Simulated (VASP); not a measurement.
All values below come from LDA (Ceperley-Alder, Perdew-Zunger), VASP's LDA PAW potentials (set 64) (plane waves; VASP).

VASP ran on this input.

**KPOINTS**
```
Automatic mesh
0
Gamma
11 11 11
0 0 0
```

### INCAR
```
SYSTEM = InSb
PREC = Accurate
ENCUT = 400
EDIFF = 1E-7
NELM = 100
ALGO = Normal
LREAL = .FALSE.
LASPH = .TRUE.
ISMEAR = 0
SIGMA = 0.05
LMAXMIX = 4
LWAVE = .TRUE.
LCHARG = .FALSE.
LORBIT = 11
ISIF = 2
```

POSCAR:
```
InSb
1
    0.0000000000     3.2890761523     3.2890761523
    3.2890761523     0.0000000000     3.2890761523
    3.2890761523     3.2890761523     0.0000000000
In Sb
1 1
Direct
  1.0000000000   1.0000000000   1.0000000000
  0.2500000000   0.2500000000   0.2500000000
```

KPOINTS_OPT:
```
k-points along high-symmetry lines
16
Line-mode
Reciprocal
  0.000000   0.000000   0.000000 ! GAMMA
 -0.500000  -0.500000   0.000000 ! X

 -0.500000  -0.500000   0.000000 ! X
 -0.375000  -0.375000   0.250000 ! U

 -0.375000   0.000000   0.375000 ! K
  0.000000   0.000000   0.000000 ! GAMMA

  0.000000   0.000000   0.000000 ! GAMMA
  0.000000   0.000000   0.500000 ! L

  0.000000   0.000000   0.500000 ! L
 -0.500000  -0.250000   0.250000 ! W

 -0.500000  -0.250000   0.250000 ! W
 -0.500000  -0.500000   0.000000 ! X
```

POTCAR, in this order: In_d Sb (LDA.64 set). Program: vasp_std.

Output

File OSZICAR:
```
       N       E                     dE             d eps       ncg     rms          rms(c)
DAV:   1     0.104994403173E+03    0.10499E+03   -0.69430E+03  1456   0.112E+03
DAV:   2    -0.142323676063E+01   -0.10642E+03   -0.10373E+03  1601   0.281E+02
DAV:   3    -0.814466417246E+01   -0.67214E+01   -0.66735E+01  1871   0.813E+01
DAV:   4    -0.832378418236E+01   -0.17912E+00   -0.17904E+00  1742   0.164E+01
DAV:   5    -0.833237836836E+01   -0.85942E-02   -0.85941E-02  2117   0.280E+00    0.401E+00
DAV:   6    -0.821568234271E+01    0.11670E+00   -0.17503E-01  2021   0.710E+00    0.227E+00
DAV:   7    -0.818830913264E+01    0.27373E-01   -0.68562E-02  1833   0.267E+00    0.541E-01
DAV:   8    -0.818654827572E+01    0.17609E-02   -0.65850E-03  2087   0.111E+00    0.281E-01
DAV:   9    -0.818662823616E+01   -0.79960E-04   -0.50002E-04  1641   0.250E-01    0.613E-02
DAV:  10    -0.818662467876E+01    0.35574E-05   -0.25450E-05  1772   0.558E-02    0.286E-02
DAV:  11    -0.818662936044E+01   -0.46817E-05   -0.83905E-06  1601   0.365E-02    0.126E-02
DAV:  12    -0.818662929499E+01    0.65452E-07   -0.44314E-07  1857   0.804E-03
   1 F= -.81866293E+01 E0= -.81866000E+01  d E =-.586421E-04
       N       E                     dE             ncg
       N       E                     dE             ncg
```

OUTCAR:
```
------------------------ aborting loop because EDIFF is reached ----------------------------------------
  FORCE on cell =-STRESS in cart. coord.  units (eV):
  Direction    XX          YY          ZZ          XY          YZ          ZX
  --------------------------------------------------------------------------------------
  Total       -1.0425862     -1.0425862     -1.0425862     -0.0000000     -0.0000000      0.0000000
  in kB      -23.4731180    -23.4731180    -23.4731180     -0.0000000     -0.0000000      0.0000000
  external PRESSURE =     -23.4731180 kB  Pullay stress =       0.0000000 kB
  volume of cell :       71.16
      direct lattice vectors                 reciprocal lattice vectors
     0.000000000  3.289076152  3.289076152    -0.152018371  0.152018371  0.152018371
     3.289076152  0.000000000  3.289076152     0.152018371 -0.152018371  0.152018371
     3.289076152  3.289076152  0.000000000     0.152018371  0.152018371 -0.152018371
  FREE ENERGIE OF THE ION-ELECTRON SYSTEM (eV)
  ---------------------------------------------------
  free  energy   TOTEN  =        -8.1866292950 eV

  energy  without entropy=       -8.1865706529  energy(sigma->0) =       -8.18659997

 total charge

# of ion       s       p       d       tot
------------------------------------------
    1        0.890   0.682   9.858  11.429
    2        1.152   1.307   0.019   2.479
--------------------------------------------------
tot          2.042   1.989   9.877  13.908
```
(Selected blocks of OUTCAR.)

The compound is InSb in the zinc blende structure. This cell is one point of a volume scan, at 1.06 of the reference volume.
